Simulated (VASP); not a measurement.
Method: PBE GGA, VASP's PBE PAW potentials (set 64) (plane waves; VASP 6.6.1).

VASP ran on this input.

File POSCAR:
```
PbI2 monolayer
1.0
  4.6772118460   0.0000000000   0.0000000000
 -2.3386059230   4.0505844482   0.0000000000
  0.0000000000   0.0000000000  21.3324164832
I Pb
2 1
Cart
  2.3386082616   1.3501934659   8.6447911205
 -0.0000023386   2.7003909823  12.6876253627
  0.0000000000   0.0000000000  10.6662082416
```

**KPOINTS**
```
Automatic
0
G
  12 12 1
0 0 0
```

### INCAR
```
SYSTEM = PbI2 monolayer
PREC = Normal; ENCUT = 400; LREAL = .False.
LASPH = .True.
EDIFF = 1E-5; NELM = 100; NELMIN = 4
ALGO = Normal; LMAXMIX = 4
ISMEAR = 0; SIGMA = 0.05
GGA = PE
IBRION = 2; NSW = 50; ISIF = 4
EDIFFG = -0.03
LWAVE = .True.; LCHARG = .False.
```

POTCAR, in this order: I Pb_d (PBE.64 set). Program: vasp_std.

The run wrote:

OSZICAR:
```
...
DAV:   1    -0.866736601893E+01   -0.11051E+00   -0.12442E+01   684   0.243E+01    0.169E+00
DAV:   2    -0.863910597522E+01    0.28260E-01   -0.58649E-01   822   0.607E+00    0.103E+00
DAV:   3    -0.860479943379E+01    0.34307E-01   -0.30354E-02   834   0.129E+00    0.472E-01
DAV:   4    -0.859522447007E+01    0.95750E-02   -0.13303E-02  1006   0.896E-01    0.876E-02
DAV:   5    -0.859568991091E+01   -0.46544E-03   -0.11795E-03   756   0.228E-01    0.773E-02
DAV:   6    -0.859614780558E+01   -0.45789E-03   -0.13430E-04   714   0.650E-02    0.417E-02
DAV:   7    -0.859691060493E+01   -0.76280E-03   -0.40336E-04   718   0.865E-02    0.226E-02
DAV:   8    -0.859765884902E+01   -0.74824E-03   -0.40675E-04   754   0.727E-02    0.830E-03
DAV:   9    -0.859783306336E+01   -0.17421E-03   -0.45346E-05   736   0.306E-02    0.591E-03
DAV:  10    -0.859791103534E+01   -0.77972E-04   -0.11915E-05   676   0.186E-02    0.395E-03
DAV:  11    -0.859793526872E+01   -0.24233E-04   -0.63170E-06   674   0.890E-03    0.226E-03
DAV:  12    -0.859793831512E+01   -0.30464E-05   -0.46333E-07   472   0.455E-03
   3 F= -.85979383E+01 E0= -.85979383E+01  d E =-.672076E-01
       N       E                     dE             d eps       ncg     rms          rms(c)
DAV:   1    -0.860667530281E+01   -0.87400E-02   -0.10012E+00   700   0.695E+00    0.469E-01
DAV:   2    -0.860358698758E+01    0.30883E-02   -0.45966E-02   820   0.169E+00    0.290E-01
DAV:   3    -0.860020962868E+01    0.33774E-02   -0.33020E-03   852   0.476E-01    0.104E-01
DAV:   4    -0.859966827790E+01    0.54135E-03   -0.80749E-04  1034   0.258E-01    0.288E-02
DAV:   5    -0.859974349375E+01   -0.75216E-04   -0.64599E-05   734   0.589E-02    0.209E-02
DAV:   6    -0.859988360822E+01   -0.14011E-03   -0.36481E-05   554   0.284E-02    0.596E-03
DAV:   7    -0.859994887827E+01   -0.65270E-04   -0.75624E-06   642   0.151E-02    0.631E-03
DAV:   8    -0.860014593568E+01   -0.19706E-03   -0.65935E-05   596   0.305E-02    0.262E-03
DAV:   9    -0.860016188976E+01   -0.15954E-04   -0.18683E-06   650   0.810E-03    0.181E-03
DAV:  10    -0.860019075109E+01   -0.28861E-04   -0.35260E-06   632   0.752E-03    0.107E-03
DAV:  11    -0.860019942355E+01   -0.86725E-05   -0.12095E-06   576   0.405E-03
   4 F= -.86001994E+01 E0= -.86001994E+01  d E =-.694687E-01
       N       E                     dE             d eps       ncg     rms          rms(c)
DAV:   1    -0.861087590537E+01   -0.10685E-01   -0.66972E-01   700   0.573E+00    0.520E-01
DAV:   2    -0.860721627045E+01    0.36596E-02   -0.25905E-02   720   0.138E+00    0.262E-01
DAV:   3    -0.860487325767E+01    0.23430E-02   -0.23166E-03   746   0.412E-01    0.158E-01
DAV:   4    -0.860380957316E+01    0.10637E-02   -0.17204E-03   950   0.432E-01    0.313E-02
DAV:   5    -0.860380828687E+01    0.12863E-05   -0.21779E-04   782   0.117E-01    0.267E-02
DAV:   6    -0.860381173358E+01   -0.34467E-05   -0.79274E-06   486   0.230E-02
   5 F= -.86038117E+01 E0= -.86038117E+01  d E =-.361231E-02
       N       E                     dE             d eps       ncg     rms          rms(c)
DAV:   1    -0.867238491105E+01   -0.68577E-01   -0.59634E+00   702   0.171E+01    0.158E+00
DAV:   2    -0.864042743621E+01    0.31957E-01   -0.23487E-01   724   0.409E+00    0.788E-01
DAV:   3    -0.862060340647E+01    0.19824E-01   -0.19559E-02   730   0.104E+00    0.482E-01
DAV:   4    -0.861089203227E+01    0.97114E-02   -0.16518E-02   934   0.948E-01    0.984E-02
DAV:   5    -0.861074781901E+01    0.14421E-03   -0.15954E-03   802   0.292E-01    0.755E-02
DAV:   6    -0.861062868649E+01    0.11913E-03   -0.84113E-05   896   0.651E-02    0.486E-02
DAV:   7    -0.861055983744E+01    0.68849E-04   -0.21666E-04   824   0.686E-02    0.204E-02
DAV:   8    -0.861065821950E+01   -0.98382E-04   -0.43010E-05   584   0.362E-02    0.146E-02
DAV:   9    -0.861088174185E+01   -0.22352E-03   -0.86970E-05   542   0.437E-02    0.920E-03
DAV:  10    -0.861097719391E+01   -0.95452E-04   -0.58669E-06   674   0.160E-02    0.312E-03
DAV:  11    -0.861106650219E+01   -0.89308E-04   -0.42090E-06   642   0.142E-02    0.252E-03
DAV:  12    -0.861108577567E+01   -0.19273E-04   -0.61670E-07   524   0.604E-03    0.178E-03
DAV:  13    -0.861110343063E+01   -0.17655E-04   -0.72842E-07   564   0.472E-03    0.466E-04
DAV:  14    -0.861110515093E+01   -0.17203E-05   -0.50919E-08   426   0.255E-03
   6 F= -.86111052E+01 E0= -.86111052E+01  d E =-.109057E-01
       N       E                     dE             d eps       ncg     rms          rms(c)
DAV:   1    -0.883787567502E+01   -0.22677E+00   -0.23332E+01   700   0.331E+01    0.323E+00
DAV:   2    -0.872109253207E+01    0.11678E+00   -0.96653E-01   736   0.824E+00    0.158E+00
DAV:   3    -0.864798144886E+01    0.73111E-01   -0.71658E-02   772   0.198E+00    0.982E-01
DAV:   4    -0.860716762301E+01    0.40814E-01   -0.65972E-02   908   0.178E+00    0.211E-01
DAV:   5    -0.860646093275E+01    0.70669E-03   -0.63906E-03   792   0.569E-01    0.138E-01
DAV:   6    -0.860585302041E+01    0.60791E-03   -0.30910E-04  1042   0.129E-01    0.967E-02
DAV:   7    -0.860490426885E+01    0.94875E-03   -0.91667E-04   850   0.130E-01    0.430E-02
DAV:   8    -0.860503865112E+01   -0.13438E-03   -0.14137E-04   728   0.578E-02    0.332E-02
DAV:   9    -0.860546417165E+01   -0.42552E-03   -0.34163E-04   688   0.837E-02    0.163E-02
DAV:  10    -0.860587939719E+01   -0.41523E-03   -0.35584E-05   598   0.391E-02    0.815E-03
DAV:  11    -0.860612855100E+01   -0.24915E-03   -0.11743E-05   674   0.252E-02    0.494E-03
DAV:  12    -0.860620609597E+01   -0.77545E-04   -0.44412E-06   696   0.118E-02    0.389E-03
DAV:  13    -0.860626277033E+01   -0.56674E-04   -0.16717E-06   596   0.721E-03    0.171E-03
DAV:  14    -0.860627363239E+01   -0.10862E-04   -0.29382E-07   452   0.375E-03    0.558E-04
DAV:  15    -0.860628204207E+01   -0.84097E-05   -0.31537E-07   466   0.248E-03
   7 F= -.86062820E+01 E0= -.86062820E+01  d E =-.608262E-02
       N       E                     dE             d eps       ncg     rms          rms(c)
DAV:   1    -0.871872277814E+01   -0.11245E+00   -0.10901E+01   698   0.222E+01    0.205E+00
DAV:   2    -0.866256619711E+01    0.56157E-01   -0.46186E-01   718   0.588E+00    0.105E+00
DAV:   3    -0.862324469187E+01    0.39322E-01   -0.44726E-02   758   0.146E+00    0.633E-01
DAV:   4    -0.860930083621E+01    0.13944E-01   -0.24817E-02   966   0.111E+00    0.131E-01
DAV:   5    -0.860975294937E+01   -0.45211E-03   -0.24794E-03   762   0.374E-01    0.114E-01
DAV:   6    -0.860999317358E+01   -0.24022E-03   -0.15107E-04   846   0.903E-02    0.705E-02
DAV:   7    -0.861126075781E+01   -0.12676E-02   -0.73991E-04   712   0.136E-01    0.474E-02
DAV:   8    -0.861128017259E+01   -0.19415E-04   -0.26120E-05   680   0.395E-02    0.414E-02
DAV:   9    -0.861197292469E+01   -0.69275E-03   -0.34721E-04   628   0.814E-02    0.218E-02
DAV:  10    -0.861213883345E+01   -0.16591E-03   -0.51063E-05   714   0.324E-02    0.210E-02
DAV:  11    -0.861218345275E+01   -0.44619E-04   -0.79497E-06   636   0.188E-02    0.330E-03
DAV:  12    -0.861227020712E+01   -0.86754E-04   -0.16163E-05   662   0.164E-02    0.704E-03
DAV:  13    -0.861228336955E+01   -0.13162E-04   -0.13975E-06   544   0.732E-03    0.153E-03
DAV:  14    -0.861229055633E+01   -0.71868E-05   -0.10903E-06   592   0.503E-03
   8 F= -.86122906E+01 E0= -.86122906E+01  d E =-.120911E-01
       N       E                     dE             d eps       ncg     rms          rms(c)
DAV:   1    -0.861634076589E+01   -0.40574E-02   -0.22827E-01   710   0.348E+00    0.282E-01
DAV:   2    -0.861423886566E+01    0.21019E-02   -0.88032E-03   840   0.851E-01    0.175E-01
DAV:   3    -0.861284149483E+01    0.13974E-02   -0.18997E-03   764   0.453E-01    0.444E-02
DAV:   4    -0.861275869689E+01    0.82798E-04   -0.28511E-04  1024   0.167E-01    0.279E-02
DAV:   5    -0.861275473194E+01    0.39649E-05   -0.10422E-05   446   0.263E-02
   9 F= -.86127547E+01 E0= -.86127547E+01  d E =-.464176E-03
```

**OUTCAR**
```
------------------------ aborting loop because EDIFF is reached ----------------------------------------
  FORCE on cell =-STRESS in cart. coord.  units (eV):
  Direction    XX          YY          ZZ          XY          YZ          ZX
  --------------------------------------------------------------------------------------
  Total       -0.0038853     -0.0038853      0.0802240     -0.0000000     -0.0000000      0.0000000
  in kB       -0.0154024     -0.0154024      0.3180315     -0.0000000     -0.0000000      0.0000000
  external PRESSURE =       0.0957422 kB  Pullay stress =       0.0000000 kB
  volume of cell :      404.15
      direct lattice vectors                 reciprocal lattice vectors
     4.674600981  0.000000000  0.000000000     0.213922002  0.123507922  0.000000000
    -2.337300491  4.048323303 -0.000000000    -0.000000000  0.247015845  0.000000000
     0.000000000 -0.000000000 21.356252727    -0.000000000  0.000000000  0.046824694
  FREE ENERGIE OF THE ION-ELECTRON SYSTEM (eV)
  ---------------------------------------------------
  free  energy   TOTEN  =        -8.6127547319 eV

  energy  without entropy=       -8.6127547319  energy(sigma->0) =       -8.61275473

 reached required accuracy - stopping structural energy minimisation
```
(Selected blocks of OUTCAR.)

### CONTCAR
```
PbI2 monolayer
   1.00000000000000
     4.6746009813784042    0.0000000000000001    0.0000000000000000
    -2.3373004906892021    4.0483233033140200   -0.0000000000000000
     0.0000000000000001   -0.0000000000000002   21.3562527271336435
  I               Pb
     2     1
Direct
     0.6666669999999968    0.3333330000000032    0.4131556037965251
     0.3333330000000032    0.6666669999999968    0.5868443962034748
     0.0000000000000000    0.0000000000000000    0.5000000000000000
```

The cell is a sheet with vacuum, built from PbI2 (1T layered).
